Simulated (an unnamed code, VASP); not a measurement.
**Cross-check of Te2Mo between VASP and the unnamed code**

Wanted: the spread between two codes on one cell, functional and k mesh. The cell is taken from a series of runs on this material, whose earlier steps may have relaxed, scaled, displaced or heated it; both programs get it as it stands.

Calculated with the unnamed code; plane waves, with VASP 6.6.1 beside it; PBEsol.

### 1. The starting structure

The cell holds 3 atoms: 1 Mo and 2 Te. Cell: a = 3.430 Å, b = 3.378 Å, c = 30.424 Å, α = 90.0°, β = 90.0°, γ = 120.5°. Vacuum lies along c.

### 2. The unnamed code: zone-centre phonons, PBEsol

The unnamed code runs on its PAW soft_1 files.

Second derivatives magnify differences that forces hide, and they need a tight electronic threshold.

Input file input.yaml:

```yaml
crystal:
  lattice:
    - [3.4296028271, 0.0, 0.0]
    - [-1.7148014135, 2.9107207097, 0.0]
    - [0.0, 0.0, 30.424]
  atoms:
    - { symbol: Mo, position: [0.0, 0.0, 0.328687878] }
    - { symbol: Te, position: [0.3355030234, 0.6710060468, 0.3904758112] }
    - { symbol: Te, position: [0.6644969766, 0.3289939532, 0.2668999448] }
  periodic: [true, true, false]
kpoints:
  mp_grid: { grid: [15, 15, 1] }
hamiltonian:
  xc: pbesol
  pseudopotentials: { kind: paw, paw: { folder: soft_1 }, xc_functional: pbe }
scf:
  occupations: { method: methfessel_paxton, width: 0.2 }
output:
  eigenvalues: true
phonons:
  method: dfpt
```

Command:

```sh
$ dft run input.yaml --threads 4 --pin off --max-ram 16384MiB --backend cpu --events-out ev --progress --plain --runs-dir out
```

Numbers of over 12 decimals in the logs are rounded to 6 here.

Output:

```text
Warning: crystal.symmetry: narrowed to the stabiliser of the run's FFT grids — unitary ops 4 → 2. A phonons.method: dfpt run fills in the rows of the dynamical matrix that it does not solve by its symmetry operations, which is exact only for operations that map its FFT grids onto themselves: filled in by any other, the frequencies could depend on the order in which like atoms are typed, or, by more than the grids' own error, on where the crystal sits among the grids' points. Excluded: 2 operations. The run can therefore solve more perturbations, solve them on more k-points, or both, and cost more. [rest of the remark cut]
Engine: dft, aarch64-unknown-linux-gnu
Pseudopotentials: kind: paw
Pseudopotential: Mo, paw, valence charge 14, recommended cutoff 420 eV (normal), soft_1/Mo.paw
Pseudopotential: Te, paw, valence charge 16, recommended cutoff 420 eV (normal), soft_1/Te.paw
Functional definition: PBEsol
  exchange = pbesol_x
  correlation = pbesol_c
Crystal: 3 atoms, lattice volume = 303.711 Å³
Basis set: ecut = 420 eV, 5953 PW (Γ), exchange–correlation on 48×48×432 points (8 copies of the dense FFT grid, shifted against one another)
Bands: 28, of which v1, the nominal top of the filled ones, is band 23 counted from 1 (22 counted from 0)
Symmetry: 4 space group operations
k-points: 64 of 225 (irreducible under 2 space group operations, time reversal used)
Non-local potential: Mo, projectors of the file, l = 0: 3, l = 1: 2, l = 2: 2, l = 3: 1
Non-local potential: Te, projectors of the file, l = 0: 2, l = 1: 2, l = 2: 2, l = 3: 1
PAW form: soft (Blöchl's): semilocal exchange-correlation on the pseudo side does not see the compensation charge
PAW frozen core: Mo, regenerated for the run's functional, and the local potential with it (the file was generated under x = pbe(κ = 0.804, μ = 0.219515), c = pbe(β = 0.066725))
PAW frozen core: Te, regenerated for the run's functional, and the local potential with it (the file was generated under x = pbe(κ = 0.804, μ = 0.219515), c = pbe(β = 0.066725))
PAW one-centre angular grid: Mo, 590 points (default); XC on 64 Gauss nodes
PAW one-centre angular grid: Te, 590 points (default); XC on 64 Gauss nodes
Initial density: superposition of atomic densities (neutral atoms: chi_scale 0, normalization atom)
Initial wavefunctions: pseudopotential atomic-orbital guess
Functional: x = pbesol(κ = 0.804, μ = 0.123457), c = pbesol(β = 0.046)
SCF iter   1: F=—  HF=-18701.687527 eV  |F-HF|=—  |Δ(HF+E_count)|=         —  Δρ=2.34e-2  dr2=2.31e0  ethr=3.10e-3  ⟨swp⟩=15.9  Hψ=13870  notcnv=0
preconditioner: auto → LDOS  [metal: Δε(μ)=0.021 eV  Ē_g=7.799 eV  σ=0.200 eV  W_gap=0.09  n_scr=18 (ndim 8)  ℏωp=9.0 eV  f_vac=0.734  D(μ)=0.64/eV (n_scr^D=4)  β→1.0]
SCF iter   2: F=—  HF=-18701.735372 eV  |F-HF|=—  |Δ(HF+E_count)|=   4.78e-2  S|Δr|=    0.00e0  Δρ=2.57e-2  dr2=3.00e0  ethr=3.10e-3  ⟨swp⟩=4.5  Hψ=5112  notcnv=0  defer=7
SCF iter   3: F=—  HF=-18700.979922 eV  |F-HF|=—  |Δ(HF+E_count)|=   7.55e-1  S|Δr|=    0.00e0  Δρ=3.57e-3  dr2=6.76e-2  ethr=3.10e-3  ⟨swp⟩=4.0  Hψ=5143  notcnv=0  defer=10
SCF iter   4: F=—  HF=-18700.968746 eV  |F-HF|=—  |Δ(HF+E_count)|=   1.12e-2  S|Δr|=    0.00e0  Δρ=8.63e-4  dr2=1.03e-2  ethr=1.47e-4  ⟨swp⟩=2.9  Hψ=3121  notcnv=0  defer=8
SCF iter   5: F=—  HF=-18700.966883 eV  |F-HF|=—  |Δ(HF+E_count)|=   1.86e-3  S|Δr|=    0.00e0  Δρ=2.38e-4  dr2=2.27e-4  ethr=2.25e-5  ⟨swp⟩=3.9  Hψ=3884  notcnv=0  defer=8
SCF iter   6: F=—  HF=-18700.966944 eV  |F-HF|=—  |Δ(HF+E_count)|=   6.11e-5  S|Δr|=    0.00e0  Δρ=6.06e-5  dr2=9.23e-6  ethr=4.94e-7  ⟨swp⟩=3.0  Hψ=3536  notcnv=0  defer=8
SCF iter   7: F=—  HF=-18700.966952 eV  |F-HF|=—  |Δ(HF+E_count)|=   7.40e-6  S|Δr|=    0.00e0  Δρ=1.47e-5  dr2=4.02e-7  ethr=2.01e-8  ⟨swp⟩=3.4  Hψ=3974  notcnv=0  defer=8
SCF iter   8: F=—  HF=-18700.966941 eV  |F-HF|=—  |Δ(HF+E_count)|=   1.09e-5  S|Δr|=    0.00e0  Δρ=3.73e-6  dr2=3.81e-8  ethr=8.75e-10  ⟨swp⟩=3.5  Hψ=4197  notcnv=0  defer=8
SCF iter   9: F=—  HF=-18700.966941 eV  |F-HF|=—  |Δ(HF+E_count)|=   2.37e-8  S|Δr|=    0.00e0  Δρ=8.99e-7  dr2=3.69e-9  ethr=8.28e-11  ⟨swp⟩=3.7  Hψ=4272  notcnv=0  defer=8
SCF iter  10: F=—  HF=-18700.966941 eV  |F-HF|=—  |Δ(HF+E_count)|=  9.06e-10  S|Δr|=    0.00e0  Δρ=1.79e-7  dr2=9.46e-11  ethr=8.02e-12  ⟨swp⟩=3.8  Hψ=4197  notcnv=0  defer=8
SCF iter  11: F=—  HF=-18700.966941 eV  |F-HF|=—  |Δ(HF+E_count)|=   1.09e-9  S|Δr|=    0.00e0  Δρ=6.49e-8  dr2=1.32e-11  ethr=1.00e-12  ⟨swp⟩=18.0  Hψ=15513  notcnv=0
SCF iter  12: F=-18700.966941 eV  HF=-18700.966941 eV  |F-HF|=3.64e-11  |Δ(HF+E_count)|=  2.18e-11  S|Δr|=    0.00e0  Δρ=1.29e-8  dr2=4.60e-13  ethr=1.00e-12  ⟨swp⟩=8.3  Hψ=9599  notcnv=0
SCF 1 converged in 12 iterations: F = -18700.966941 eV  dr2 = 4.60e-13
  greatest PAW one-centre occupation: 0.998 electrons in one spin orbital (limit 2), on the Mo atom at site 0 (counted from 0), in its partial waves of l = 0
DFPT response loops at Γ: preconditioner auto → none (partly filled bands, converged f_vac=0.739); β = 0.50; Broyden in place of MSR1
SCF converged after 12 iterations
Stability not checked: this state was not tested for a lower state beside it, because cold or Methfessel-Paxton smearing, or corrected tetrahedra, fill the levels in a way that the test cannot read (fill_not_monotonic; see scf.lower_state_search)
Free energy (F): -18700.966941 eV
Harris-Foulkes:  -18700.966941 eV  (|F-HF|=3.64e-11)
Internal energy: -18700.973281 eV  (E = F + TS)
E sigma→0 (E₀):  -18700.968526 eV
Entropy (-TS):   0.006340 eV (2.113 meV/atom)
Fermi energy:    -4.250923 eV
--- Per-component energies (eV) ---
  E_band       = -1362.539970
  E_kinetic    = 770.194478
  E_local      = -113262.920083  (includes V_loc(G=0)·N_el)
  E_nonlocal   = 289.166115
  E_hartree    = 56110.280282
  E_xc         = -418.977713
  E_vxc        = -423.994033  (∫ρ·V_xc dr)
  E_paw        = -12343.044264  (= ΣΔE_a)
  E_vpaw       = -955.547292  (= ΣTr[D̂ρ^β])
  E_aug_tail   = 0.000217  (compensation charges beyond the density's cutoff)
  E_ewald      = 50153.368765
  E_core_change = 0.958922  (= ΣΔE_core)
  E_smearing   = 0.006340  (= −TS)
  E_closure    = -0.000000  (closes the sum)
  Σ components = -18700.966941   (vs F -18700.966941, Δ=0.00e0)
--- Band table (eV; the first three rows and the last of 64) ---
  k-point 0: bands = [... 19 lower, -6.4471, -5.8326, -4.9847, -4.8277, -2.4317, -2.2223, -0.6860 (-0.6885°), -0.4466, ... 1 higher]
  k-point 1: bands = [... 19 lower, -6.3721, -5.8216, -5.0729, -4.9332, -2.5963, -2.4283, -0.7294, -0.5806, ... 1 higher]
  k-point 2: bands = [... 19 lower, -6.3405, -5.8719, -5.2596, -5.2564, -3.2494, -2.4821, -1.6345 (-1.6345°), -0.7510, ... 1 higher]
  k-point 63: bands = [... 19 lower, -7.8415, -7.5710, -6.7535, -4.4690, -4.0906, -3.0201, -2.8054, -1.1290, ... 1 higher]
  ° read free of the cell's end (the report's vacuum.weakly_bound_levels)
--- Phonons (Γ-DFPT): 9 representative perturbations + reference, on 64 of 225 k-points (Σ response iterations 37) ---
  ASR residual: 8.448e-5 → 0.000e0 eV/Å²; symmetrization residual: 4.868e-5 eV/Å²
  The last average, over the group as it would stand without the narrowing to the FFT grids, took up to 8.251e-6 eV/Å² of the zone centre's force constants
  ASR residual per site (eV/Å²): 8.45e-5 5.35e-5 3.68e-5
  Γ frequencies (cm⁻¹): 0.00 0.00 0.00 112.24 113.09 164.82 181.05 185.27 247.94
  non-analytic LO–TO correction: not included (Born effective charges unavailable; polar crystals: no LO–TO splitting at Γ)
```

Run time: 2.4 min. Hardware: 4 threads of Arm Neoverse V1, shared host; peak memory 2 GiB.

[end of part 1 of 2]

[Lines on the potential files, build, host, timing and source positions are cut from VASP's logs without a mark.]

[Logs are printed without paths, hosts, clocks, repeated set-up lines and the standing remarks that a program may print on its own settings, such as how far it seeks lower states.]

[Hosts, paths, dates, database ids (printed as entryN), source tags and the programs' standing remarks are cut or masked in the printed files.]

[VASP runs that did not converge can be left out without a line of their own.]
